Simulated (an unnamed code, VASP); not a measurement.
# AlGa6N7 (GaN/AlN (0001) stack, 12 and 2 bilayers, on GaN) in two plane-wave programs, part 2 of 2

Wanted: the spread between two codes on one cell, functional and k mesh. The structure shown is the start of the unnamed-code relaxation below; VASP solves that cell, so the two are compared at the walk's first step.

VASP 6.6.1 and the unnamed code.

So far: The structure; the unnamed code: relaxation, PBE.

## 3. VASP: single point, PBE, start cell

Level of this step: PBE; plane waves and PAW (Ga_d, N, Al) (VASP).

The same cell, functional, mesh and smearing now go to VASP, with its own data sets.

Lines of VASP's logs that name or quote its potential files are left out.

File INCAR:

```
SYSTEM = AlGa6N7
PREC = Accurate
ENCUT = 520
EDIFF = 1E-06
NELM = 120
ISMEAR = -1
SIGMA = 0.025
LREAL = Auto
ALGO = Normal
GGA = PE
NBANDS = 544
LORBIT = 11
LWAVE = .FALSE.
LCHARG = .FALSE.
ISIF = 2
LASPH = .TRUE.
GGA_COMPAT = .FALSE.
EFERMI = MIDGAP
KPAR = 4
```

File POSCAR:

```
AlGa6N7
1.0
    6.4400000000      0.0000000000      0.0000000000
   -3.2200000000      5.5772000000      0.0000000000
    0.0000000000      0.0000000000     36.4400000000
Ga N Al
48 56 8
Direct
    0.1656262365      0.3331779388      0.0166794731
    0.9995036557      0.9966470630      0.0890312843
    0.1652566906      0.3303270458      0.1615806806
    0.9982698346      0.0000179301      0.2329006586
    0.1655549870      0.3326938249      0.3049012075
    0.0023666532      0.0060065983      0.3760592755
    0.1666956871      0.3310621817      0.4489599341
    0.9979830927      0.0046618375      0.5214599341
    0.1648452072      0.3335724019      0.5931695939
    0.0027306106      0.0034425877      0.6643907794
    0.1655120927      0.3329807072      0.7365395170
    0.9964952214      0.9961270889      0.8086690450
    0.1638577151      0.8296098401      0.0181311745
    0.0016471243      0.5015240623      0.0895499451
    0.1672589008      0.8327476153      0.1618386389
    0.9979429781      0.5011654594      0.2331311745
    0.1642037100      0.8317614574      0.3050301866
    0.9986485505      0.4986014488      0.3767700329
    0.1648766083      0.8345047694      0.4488199780
    0.0004188626      0.4973284085      0.5213090011
    0.1649896373      0.8349171627      0.5926811196
    0.0013349326      0.5003406727      0.6640697036
    0.1756093420      0.8359391810      0.7372886937
    0.0014064806      0.5000179301      0.8083589462
    0.6773375763      0.3355447178      0.0181888035
    0.4979625732      0.9976332210      0.0896295280
    0.6701786733      0.3341461665      0.1611690450
    0.4961576882      0.9990855626      0.2334110867
    0.6630796058      0.3314387148      0.3046597146
    0.5019675438      0.9991214229      0.3765806806
[... 76 atom lines left out ...]
    0.1688952548      0.8326041741      0.8794209660
    0.9972120820      0.4966291329      0.9473600439
    0.6608697390      0.3278885462      0.8786690450
    0.4990669097      0.0010220182      0.9475192097
    0.6688023065      0.8348095819      0.8792700329
    0.4992409212      0.4951588611      0.9476207464
```

File KPOINTS:

```
Automatic mesh
0
Gamma
3 3 1
0 0 0
```

PAW data sets: Ga_d, N and Al (PBE family, release 64).

Started as:

```bash
$ mpirun -np 16 vasp_std
```

Numbers of over 12 decimals in the logs are rounded to 6 here.

The program printed:

```text
[banner, memory and clock lines left out]
running   16 mpi-ranks, on    1 nodes
[...]
|                                                                             |
|           W    W    AA    RRRRR   N    N  II  N    N   GGGG   !!!           |
|           W    W   A  A   R    R  NN   N  II  NN   N  G    G  !!!           |
|           W    W  A    A  R    R  N N  N  II  N N  N  G       !!!           |
|           W WW W  AAAAAA  RRRRR   N  N N  II  N  N N  G  GGG   !            |
|           WW  WW  A    A  R   R   N   NN  II  N   NN  G    G                |
|           W    W  A    A  R    R  N    N  II  N    N   GGGG   !!!           |
|                                                                             |
|     For optimal performance we recommend to set                             |
|       NCORE = 2 up to number-of-cores-per-socket                            |
|     NCORE specifies how many cores store one orbital (NPAR=cpu/NCORE).      |
|     This setting can greatly improve the performance of VASP for DFT.       |
|     The default, NCORE=1 might be grossly inefficient on modern             |
|     multi-core architectures or massively parallel machines. Do your        |
|     Unfortunately you need to use the default for GW and RPA                |
|     calculations (for HF NCORE is supported but not extensively tested      |
|     yet).                                                                   |
|                                                                             |

 LDA part: xc-table for (Slater+PW92), standard interpolation
 POSCAR, INCAR and KPOINTS ok, starting setup
[...]
entering main loop
       N       E                     dE             d eps       ncg     rms          rms(c)
DAV:   1     0.178797629698E+05    0.17880E+05   -0.32016E+05  5440   0.302E+03
DAV:   2     0.401970661243E+04   -0.13860E+05   -0.13266E+05  5440   0.883E+02
DAV:   3    -0.128149323993E+03   -0.41479E+04   -0.38922E+04  6584   0.319E+02
DAV:   4    -0.750735936271E+03   -0.62259E+03   -0.60865E+03  6512   0.123E+02
[...]
DAV:  17    -0.701732803247E+03   -0.15394E-04   -0.16975E-04  7192   0.485E-02    0.803E-03
DAV:  18    -0.701732807500E+03   -0.42528E-05   -0.49014E-05  6688   0.250E-02    0.692E-03
DAV:  19    -0.701732807824E+03   -0.32365E-06   -0.51347E-06  5112   0.250E-02
   1 F= -.70173281E+03 E0= -.70173281E+03  d E =-.453324E-15
```

Hardware: 16 MPI ranks of AMD EPYC 7R43 (Zen 3), shared host.

From OUTCAR (step 3):

```text
  FREE ENERGIE OF THE ION-ELECTRON SYSTEM (eV)
  ---------------------------------------------------
  free  energy   TOTEN  =      -701.7328078238 eV

  energy  without entropy=     -701.7328078238  energy(sigma->0) =     -701.73280782
```

The run ends at a pressure of -1.17 GPa, with forces up to 1.3 eV/Å.

## 4. Comparison

Known differences besides the potentials themselves: the cutoff is 420 eV in the unnamed code and 520 eV in VASP (PREC = Accurate, projectors in real space). Total energies have different zeros and are not compared.

Forces on 10 of the 112 atoms, those with the largest forces and the largest differences (eV/Å; atoms numbered as in POSCAR):

```csv
atom,"unnamed code x, y, z","VASP x, y, z"
Ga1,"0.563, 0.058, 0.751","0.564, 0.057, 0.749"
Ga6,"0.161, -0.838, 0.756","0.162, -0.831, 0.751"
Ga23,"-1.045, -0.406, -0.610","-1.042, -0.401, -0.613"
Ga25,"-1.134, -0.308, 0.090","-1.128, -0.306, 0.096"
N62,"0.181, -0.387, -0.699","0.179, -0.384, -0.718"
N66,"-0.704, -0.469, -0.289","-0.698, -0.463, -0.284"
N88,"-0.379, 0.178, 0.153","-0.381, 0.179, 0.173"
N90,"-0.079, 0.233, -0.307","-0.077, 0.230, -0.326"
N102,"-0.763, -0.083, 0.642","-0.764, -0.083, 0.657"
N104,"0.395, -0.416, -0.172","0.391, -0.411, -0.192"
```

The forces differ by 4.0 meV/Å r.m.s., which is 1.3 % of the r.m.s. force of 0.300 eV/Å (both taken over all components).

## 5. What came out

* r.m.s. force difference (single point, PBE, start cell): 1.3 % of the r.m.s. force

**Reading.** The r.m.s. force difference is 1.3 % of the r.m.s. force (single point, PBE, start cell), within the 3 % picked in this series as the mark of a large difference. VASP runs on this material, other cells and data sets included, that failed, so that no pair exists: single point, PBE (timeout). Such differences can come from data sets, numerical settings and the points named under the comparisons, not from the functional's error against experiment.

[Lines on the potential files, build, host, timing and source positions are cut from VASP's logs without a mark.]

[Logs are printed without paths, hosts, clocks, repeated set-up lines and the standing remarks that a program may print on its own settings, such as how far it seeks lower states.]

[Hosts, paths, dates, database ids (printed as entryN), source tags and the programs' standing remarks are cut or masked in the printed files.]

[VASP runs that did not converge can be left out without a line of their own.]
